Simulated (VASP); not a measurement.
Computed with PBEsol GGA, VASP's PBE PAW potentials (set 64) (plane waves; VASP).

VASP ran on this input.

**POSCAR**
```
SnO
1
    3.8086401746     0.0000000000     0.0000000000
    0.0000000000     3.8086401746     0.0000000000
    0.0000000000     0.0000000000     4.7288495295
Sn O
2 2
Direct
  0.5000000000   0.0000000000   0.7559990603
  0.0000000000   0.5000000000   0.2440009397
  0.5000000000   0.5000000000   0.0000000000
  0.0000000000   0.0000000000   0.0000000000
```

**KPOINTS**
```
k-points along high-symmetry lines
10
Line-mode
Reciprocal
  0.000000   0.000000   0.000000 ! GAMMA
  0.000000   0.500000   0.000000 ! X

  0.000000   0.500000   0.000000 ! X
  0.500000   0.500000   0.000000 ! M

  0.500000   0.500000   0.000000 ! M
  0.000000   0.000000   0.000000 ! GAMMA

  0.000000   0.000000   0.000000 ! GAMMA
  0.000000   0.000000   0.500000 ! Z

  0.000000   0.000000   0.500000 ! Z
  0.000000   0.500000   0.500000 ! R

  0.000000   0.500000   0.500000 ! R
  0.500000   0.500000   0.500000 ! A

  0.500000   0.500000   0.500000 ! A
  0.000000   0.000000   0.500000 ! Z

  0.000000   0.500000   0.000000 ! X
  0.000000   0.500000   0.500000 ! R

  0.500000   0.500000   0.000000 ! M
  0.500000   0.500000   0.500000 ! A
```

### INCAR
```
SYSTEM = SnO
PREC = Accurate
ENCUT = 520
EDIFF = 1E-7
NELM = 100
ALGO = Normal
LREAL = .FALSE.
LASPH = .TRUE.
ISMEAR = 0
SIGMA = 0.05
GGA = PS
LMAXMIX = 4
LWAVE = .FALSE.
LCHARG = .FALSE.
LORBIT = 11
ICHARG = 11
```

POTCAR, in this order: Sn_d O (PBE.64 set). Program: vasp_std. Read from the step before: CHGCAR.

The run wrote:

**OUTCAR**
```
 ion  position               nearest neighbor table
   1  0.500  0.000  0.756-   3 2.23   4 2.23   3 2.23   4 2.23   2 3.55   2 3.55   2 3.55   2 3.55
                             2 3.62   2 3.62   2 3.62   2 3.62
   2  0.000  0.500  0.244-   3 2.23   4 2.23   4 2.23   3 2.23   1 3.55   1 3.55   1 3.55   1 3.55
                             1 3.62   1 3.62   1 3.62   1 3.62
   3  0.500  0.500  0.000-   1 2.23   2 2.23   1 2.23   2 2.23
   4  0.000  0.000  0.000-   1 2.23   2 2.23   2 2.23   1 2.23
  LATTYP: Found a simple tetragonal cell.
 ALAT       =     3.8086401746
 C/A-ratio  =     1.2416109983
 Subroutine PRICEL returns:
 Original cell was already a primitive cell.
 Subroutine GETGRP returns: Found 16 space group operations
The static configuration has the point symmetry D_2d.
 The point group associated with its full space group is D_4h.
The dynamic configuration has the point symmetry D_2d.
 Subroutine INISYM returns: Found 16 space group operations
   k-points           NKPTS =     90   k-points in BZ     NKDIM =     90   number of bands    NBANDS=     24
   number of dos      NEDOS =    301   number of ions     NIONS =      4
   total plane-waves  NPLWV =  28224
   dimension x,y,z NGX =    28 NGY =   28 NGZ =   36
   dimension x,y,z NGXF=    56 NGYF=   56 NGZF=   72
   ions per type =               2   2
   PREC   = accura    normal or accurate (medium, high low for compatibility)
   ISTART =      0    job   : 0-new  1-cont  2-samecut
...
```

File OSZICAR:
```
       N       E                     dE             d eps       ncg     rms          rms(c)
DAV:   1     0.383186447730E+03    0.38319E+03   -0.20846E+04  4384   0.258E+03
DAV:   2     0.281973714142E+02   -0.35499E+03   -0.34830E+03  4584   0.579E+02
DAV:   3    -0.216623179866E+02   -0.49860E+02   -0.49337E+02  5232   0.187E+02
DAV:   4    -0.236756242694E+02   -0.20133E+01   -0.20031E+01  4888   0.403E+01
DAV:   5    -0.237308575056E+02   -0.55233E-01   -0.55226E-01  5664   0.680E+00
DAV:   6    -0.237327587487E+02   -0.19012E-02   -0.19012E-02  5680   0.108E+00
DAV:   7    -0.237328294400E+02   -0.70691E-04   -0.70690E-04  6144   0.166E-01
DAV:   8    -0.237328303137E+02   -0.87378E-06   -0.87430E-06  5784   0.188E-02
DAV:   9    -0.237328303591E+02   -0.45306E-07   -0.44775E-07  3872   0.287E-03
   1 F= -.23732830E+02 E0= -.23731592E+02  d E =-.247708E-02
```

File OUTCAR:
```
 val. band max:        7.1690128500   @ k =   0.5000   0.5000   0.0556

 cond. band min:       7.2137559395   @ k =   0.0000   0.0000   0.0556



 k-point     1 :       0.0000    0.0000    0.0000
  band No.  band energies     occupation
      1     -14.6748      2.00000
      2     -14.2385      2.00000
      3     -14.2385      2.00000
      4     -14.2266      2.00000
      5     -14.1876      2.00000
      6     -14.1843      2.00000
      7     -14.1249      2.00000
      8     -14.1240      2.00000
      9     -14.1009      2.00000
     10     -14.1009      2.00000
     11     -12.9290      2.00000
     12     -10.2131      2.00000
     13      -0.3822      2.00000
     14       0.3749      2.00000
     15       0.9196      2.00000
     16       0.9196      2.00000
     17       3.7669      2.00000
     18       4.0708      2.00000
     19       4.0708      2.00000
     20       7.2306      0.25191
     21       9.3828      0.00000
     22      11.7610      0.00000
     23      11.7610      0.00000
     24      11.8316      0.00000

 k-point     2 :       0.0000    0.0556    0.0000
  band No.  band energies     occupation
      1     -14.6730      2.00000
      2     -14.2379      2.00000
      3     -14.2376      2.00000
      4     -14.2258      2.00000
      5     -14.1878      2.00000
      6     -14.1830      2.00000
      7     -14.1377      2.00000
      8     -14.1249      2.00000
      9     -14.1017      2.00000
     10     -14.1010      2.00000
     11     -12.9000      2.00000
     12     -10.2289      2.00000
     13      -0.4011      2.00000
     14       0.3834      2.00000
     15       0.9389      2.00000
     16       0.9403      2.00000
     17       3.7167      2.00000
     18       4.0374      2.00000
     19       4.0423      2.00000
     20       7.2389      0.16774
     21       9.4805      0.00000
     22      11.3468      0.00000
     23      11.7810      0.00000
     24      12.0254      0.00000

...
```

The density is held fixed in this step, so its total energy and stress have no physical meaning. Without a dispersion term in the relaxation, distances and binding between the weakly bound layers, chains or molecules are unreliable, and so is what depends on them. Unless said otherwise, spin-orbit coupling is left out, though it shifts the bands of the heavy elements here.

The compound is SnO in the litharge structure. It was relaxed first. The band edges that VASP prints here don't enclose a gap, since they are sorted by occupation: band 20, the last that the electrons would fill in an insulator, is partly empty at Γ, and electrons spill into band 21 near the line from M to A. At this level the bands overlap, and the run gives a metal.
